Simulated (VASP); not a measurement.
Consider the following.

```
CeO2
1.0
    0.00000     2.68090     2.68090
    2.68090     0.00000     2.68090
    2.68090     2.68090     0.00000
Ce O
1 2
Direct
  0.00000   0.00000   0.00000
  0.25000   0.25000   0.25000
  0.75000   0.75000   0.75000
```

Level of theory: LDA (Ceperley-Alder, Perdew-Zunger), VASP's LDA PAW potentials (set 64) (plane waves; VASP 6.6.1). Settings: 600 eV cut-off, 10×10×10 Γ-centred mesh, Gaussian smearing of 0.050 eV, potentials Ce O.

Each row applies one change to this cell, which was relaxed at other settings and keeps the small stress of the first row; at a fixed cut-off the stress holds a Pulay part, so it need not integrate to ΔE exactly. Stress is in GPa, positive when the cell is compressed; gaps are those on the k-mesh, and 0.00 means metallic.

```
change                      ΔE (meV/atom)         σxx         σyy         σzz  largest shear component, with its sign (GPa)  largest force (eV/Å)    gap (eV)
--------------------------  -------------  ----------  ----------  ----------  --------------------------------------------  --------------------  ----------
none                                  0.0        0.03        0.03        0.03                                          0.00                 0.000        1.96
isotropic strain of +0.5 %            1.4       -3.01       -3.01       -3.01                                          0.00                 0.000        1.92
isotropic strain of -0.5 %            2.3        3.16        3.16        3.16                                          0.00                 0.000        2.00
isotropic strain of +1.0 %            6.3       -5.76       -5.76       -5.76                                          0.00                 0.000        1.88
isotropic strain of -1.0 %            8.5        6.57        6.57        6.57                                          0.00                 0.000        2.04
isotropic strain of +1.5 %           14.6       -8.39       -8.39       -8.39                                          0.00                 0.000        1.84
isotropic strain of -1.5 %           18.7       10.25       10.25       10.25                                          0.00                 0.000        2.08
isotropic strain of +2.0 %     (withheld)  (withheld)  (withheld)  (withheld)                                    (withheld)            (withheld)  (withheld)
isotropic strain of -2.0 %           33.3       14.15       14.15       14.15                                          0.00                 0.000        2.13
isotropic strain of +2.5 %           40.4      -12.89      -12.89      -12.89                                          0.00                 0.000        1.76
isotropic strain of -2.5 %           52.3       18.35       18.35       18.35                                          0.00                 0.000        2.17
isotropic strain of +3.0 %           57.7      -14.93      -14.93      -14.93                                          0.00                 0.000        1.72
isotropic strain of -3.0 %     (withheld)  (withheld)  (withheld)  (withheld)                                    (withheld)            (withheld)  (withheld)
```

Problem. Fill in the missing entries.

Solution. 
- isotropic strain of -3.0 %, ΔE (meV/atom): 76.1
- isotropic strain of -3.0 %, σxx: 22.83
- isotropic strain of -3.0 %, σyy: 22.83
- isotropic strain of -3.0 %, σzz: 22.83
- isotropic strain of -3.0 %, largest shear component, with its sign (GPa): 0.00
- isotropic strain of -3.0 %, largest force (eV/Å): 0.000
- isotropic strain of -3.0 %, gap (eV): 2.21
- isotropic strain of +2.0 %, ΔE (meV/atom): 26.0
- isotropic strain of +2.0 %, σxx: -10.68
- isotropic strain of +2.0 %, σyy: -10.68
- isotropic strain of +2.0 %, σzz: -10.68
- isotropic strain of +2.0 %, largest shear component, with its sign (GPa): 0.00
- isotropic strain of +2.0 %, largest force (eV/Å): 0.000
- isotropic strain of +2.0 %, gap (eV): 1.80

Failed runs are left out, and for metals the shear rows, which the mesh's noise covers.

The compound is CeO2 in the fluorite structure. The run is not spin-polarised, so no magnetic state was tried.
